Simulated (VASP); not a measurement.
# SiHBr: constrained RPA: how the levels kept from screening move one pair's Coulomb integrals

SiHBr, molecule in box, 3 atoms in the cell. PBE, constrained RPA for the effective Coulomb interaction; PAW potentials Si_GW, Br_GW, H_GW (PBE set).

Room added around the molecule (Å): 8; Target states: HOMO and LUMO; Empty bands asked for: 267; Cutoff of the response function (eV): 80.

## Input

INCAR.step1:
```
ALGO = Normal
EDIFF = 1E-7
ENCUT = 420
GGA = PE
ISMEAR = -1
LASPH = T
LCHARG = F
LWAVE = T
NELM = 150
PREC = Accurate
SIGMA = 0.02
```

INCAR.step2, as INCAR.step1 but for:
```
- NELM = 150
+ LOPTICS = T
+ NBANDS = 273
+ NELM = 40
+ NELMIN = 12
```

INCAR.step3:
```
ALGO = CRPA
ENCUT = 420
ENCUTGW = 80
GGA = PE
ISMEAR = -1
LASPH = T
LCHARG = F
LOCALIZED_BASIS = BLOCH
LWAVE = F
NBANDS = 276
NTARGET_STATES = 6 7
PREC = Accurate
PRECFOCK = Fast
SIGMA = 0.02
```

INCAR.step4, as INCAR.step3 but for:
```
+ NCRPA_BANDS = 6 7
```

INCAR.step5 to INCAR.step6 change the same tag again: NCRPA_BANDS = 5 6 7 8, 4 5 6 7 8 9.

KPOINTS:
```
k-points
0
Gamma
  1 1 1
```

POSCAR:
```
SiHBr
1.0
   10.0700000000      0.0000000000      0.0000000000
    0.0000000000      9.5100000000      0.0000000000
    0.0000000000      0.0000000000      9.2800000000
Si Br H
1 1 1
Direct
    0.4074875800      0.5794006300      0.4528556000
    0.6026812300      0.5667402700      0.5689655200
    0.3973187700      0.4205993700      0.4310344800
```

Commands (each step's output is kept before the next begins):
```
cat potpaw_PBE.64/Si_GW/POTCAR potpaw_PBE.64/Br_GW/POTCAR potpaw_PBE.64/H_GW/POTCAR > POTCAR
cp INCAR.step1 INCAR
mpirun -np 4 vasp_std > vasp.out
cp INCAR.step2 INCAR
mpirun -np 4 vasp_std > vasp.out
cp INCAR.step3 INCAR
mpirun -np 4 vasp_std > vasp.out
rm WFULL*.tmp
cp INCAR.step4 INCAR
mpirun -np 4 vasp_std > vasp.out
rm WFULL*.tmp
cp INCAR.step5 INCAR
mpirun -np 4 vasp_std > vasp.out
rm WFULL*.tmp
cp INCAR.step6 INCAR
mpirun -np 4 vasp_std > vasp.out
```

## Result

- Smallest screened Coulomb mean in the table (eV): 6.85
- Largest (eV): 7.04

The same integrals with different levels kept from screening:

| Transitions left out of the screening | Number of target states | Screened Coulomb mean (eV) | Screened exchange between states (eV) | Bare exchange between states (eV) |
|---|---|---|---|---|
| nothing | 2 | 6.85 | 0.22 | 0.67 |
| HOMO and LUMO (bands 6 to 7) | 2 | 6.86 | 0.38 | 0.67 |
| HOMO-1 to LUMO+1 (bands 5 to 8) | 2 | 6.90 | 0.42 | 0.67 |
| HOMO-2 to LUMO+2 (bands 4 to 9) | 2 | 7.04 | 0.42 | 0.67 |

Target levels:

| Band | Energy (eV) | Occupation |
|---|---|---|
| 6 | -5.41 | 1.00 |
| 7 | -3.40 | 0.00 |

VASP 6.6.1 took 62 s on 4 cores (Intel Xeon 6975P-C (Granite Rapids)), a shared host.
